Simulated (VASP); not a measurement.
All values below come from PBE GGA, VASP's PBE PAW potentials (set 64) (plane waves; VASP).

VASP input:

### INCAR
```
! general
SYSTEM   =  CsSnI3
PREC     =  Accurate
ENCUT    =  400
LREAL    =  .False.
LASPH    =  .True.

! electronic loop
EDIFF    =  1E-6
NELM     =  100
ALGO     =  Normal
LMAXMIX  =  4

! smearing
ISMEAR   =  0
SIGMA    =  0.05

! functional
GGA      =  PE

! ions
IBRION   =  2
NSW      =  60
ISIF     =  3
EDIFFG   =  -0.02

! output
LWAVE    =  .False.
LCHARG   =  .False.
```

KPOINTS:
```
K-points
0
gamma
3 3 3
0 0 0
```

**POSCAR**
```
CsSnI3
1.0
  6.2403363316   0.0000000000   0.0000000000
  0.0000000000   6.2403363316   0.0000000000
  0.0000000000   0.0000000000   6.2403363316
Cs Sn I
1 1 3
Cartesian
  0.0000000000   0.0000000000   0.0000000000
  3.1201681658   3.1201681658   3.1201681658
  3.1201681658   0.0000000000   3.1201681658
  0.0000000000   3.1201681658   3.1201681658
  3.1201681658   3.1201681658   0.0000000000
```

POTCAR, in this order: Cs_sv Sn_d I (PBE.64 set). Program: vasp_std.

Output

File OSZICAR:
```
       N       E                     dE             d eps       ncg     rms          rms(c)
DAV:   1     0.322526142173E+03    0.32253E+03   -0.16070E+04   208   0.126E+03
DAV:   2     0.196585737729E+02   -0.30287E+03   -0.29687E+03   278   0.285E+02
DAV:   3    -0.133642408257E+02   -0.33023E+02   -0.32964E+02   242   0.110E+02
DAV:   4    -0.144198824408E+02   -0.10556E+01   -0.10544E+01   270   0.239E+01
DAV:   5    -0.144611067216E+02   -0.41224E-01   -0.41221E-01   318   0.419E+00    0.431E+00
DAV:   6    -0.142315343508E+02    0.22957E+00   -0.43449E-01   246   0.361E+00    0.286E+00
DAV:   7    -0.142142039661E+02    0.17330E-01   -0.29666E-01   262   0.236E+00    0.992E-01
DAV:   8    -0.142170963789E+02   -0.28924E-02   -0.43413E-02   244   0.146E+00    0.259E-01
DAV:   9    -0.142172598145E+02   -0.16344E-03   -0.54719E-03   246   0.560E-01    0.868E-02
DAV:  10    -0.142172901978E+02   -0.30383E-04   -0.68142E-04   244   0.182E-01    0.392E-02
DAV:  11    -0.142173664331E+02   -0.76235E-04   -0.37834E-04   256   0.118E-01    0.425E-02
DAV:  12    -0.142173635864E+02    0.28467E-05   -0.24095E-05   256   0.251E-02    0.274E-02
DAV:  13    -0.142173616960E+02    0.18904E-05   -0.27915E-06   222   0.102E-02    0.126E-02
DAV:  14    -0.142173604938E+02    0.12022E-05   -0.32662E-06   178   0.133E-02    0.125E-03
DAV:  15    -0.142173605007E+02   -0.69072E-08   -0.39779E-07   122   0.361E-03
   1 F= -.14217361E+02 E0= -.14217361E+02  d E =-.142174E+02
```

OUTCAR:
```
------------------------ aborting loop because EDIFF is reached ----------------------------------------
  FORCE on cell =-STRESS in cart. coord.  units (eV):
  Direction    XX          YY          ZZ          XY          YZ          ZX
  --------------------------------------------------------------------------------------
  Total       -0.0270667     -0.0270667     -0.0270667     -0.0000000     -0.0000000      0.0000000
  in kB       -0.1784525     -0.1784525     -0.1784525     -0.0000000     -0.0000000      0.0000000
  external PRESSURE =      -0.1784525 kB  Pullay stress =       0.0000000 kB
  volume of cell :      243.01
      direct lattice vectors                 reciprocal lattice vectors
     6.240336332  0.000000000  0.000000000     0.160247773  0.000000000  0.000000000
     0.000000000  6.240336332  0.000000000     0.000000000  0.160247773  0.000000000
     0.000000000  0.000000000  6.240336332     0.000000000  0.000000000  0.160247773
 POSITION                                       TOTAL-FORCE (eV/Angst)
 -----------------------------------------------------------------------------------
      0.00000      0.00000      0.00000         0.000000      0.000000      0.000000
      3.12017      3.12017      3.12017         0.000000      0.000000      0.000000
      3.12017      0.00000      3.12017         0.000000      0.000000      0.000000
      0.00000      3.12017      3.12017         0.000000      0.000000      0.000000
      3.12017      3.12017      0.00000         0.000000      0.000000      0.000000
 -----------------------------------------------------------------------------------
    total drift:                                0.000000     -0.000000     -0.000000
  FREE ENERGIE OF THE ION-ELECTRON SYSTEM (eV)
  ---------------------------------------------------
  free  energy   TOTEN  =       -14.2173605007 eV

  energy  without entropy=      -14.2173605007  energy(sigma->0) =      -14.21736050

 reached required accuracy - stopping structural energy minimisation
```
(Selected blocks of OUTCAR.)

OUTCAR:
```
 val. band max:        1.2000069453   @ k =   0.3333   0.3333   0.3333

 cond. band min:       4.2738565701   @ k =   0.3333   0.3333   0.3333


 Fermi energy:         1.4850122280

 k-point     1 :       0.0000    0.0000    0.0000
  band No.  band energies     occupation
      1     -19.5716      2.00000
      2     -19.2998      2.00000
      3     -19.2998      2.00000
      4     -19.2811      2.00000
      5     -19.2811      2.00000
      6     -19.2811      2.00000
      7     -10.4739      2.00000
      8      -9.7939      2.00000
      9      -9.7939      2.00000
     10      -6.3607      2.00000
     11      -6.3607      2.00000
     12      -6.3607      2.00000
     13      -3.4401      2.00000
     14      -1.8841      2.00000
     15      -1.8841      2.00000
     16      -1.8841      2.00000
     17       0.4313      2.00000
     18       0.4313      2.00000
     19       0.4313      2.00000
     20       0.5826      2.00000
     21       0.5826      2.00000
     22       0.5826      2.00000
     23       4.9310      0.00000
     24       5.8866      0.00000
     25       5.8866      0.00000
     26       6.2318      0.00000

 k-point     2 :       0.3333    0.0000    0.0000
  band No.  band energies     occupation
      1     -19.5713      2.00000
      2     -19.2998      2.00000
      3     -19.2987      2.00000
      4     -19.2812      2.00000
      5     -19.2812      2.00000
      6     -19.2811      2.00000
      7     -10.3521      2.00000
      8      -9.9358      2.00000
      9      -9.7918      2.00000
     10      -6.3561      2.00000
     11      -6.3561      2.00000
     12      -6.3480      2.00000
     13      -4.1548      2.00000
     14      -1.8014      2.00000
     15      -1.8014      2.00000
     16      -0.5276      2.00000
     17       0.2639      2.00000
     18       0.2639      2.00000
     19       0.3131      2.00000
     20       0.4868      2.00000
     21       0.4868      2.00000
     22       0.7370      2.00000
...
```

Unless said otherwise, spin-orbit coupling is left out, though it shifts the bands of the heavy elements here. The band edges in the output are only those on the 3×3×3 mesh, which misses the R point (½, ½, ½), where this cubic perovskite has its true band edges. The gap between them is therefore far too large and isn't the PBE gap of the compound.

The compound is CsSnI3 in the cubic perovskite structure, the ideal cubic form; the compound distorts at low or room temperature. It was relaxed first. The start is the result of an earlier pass.
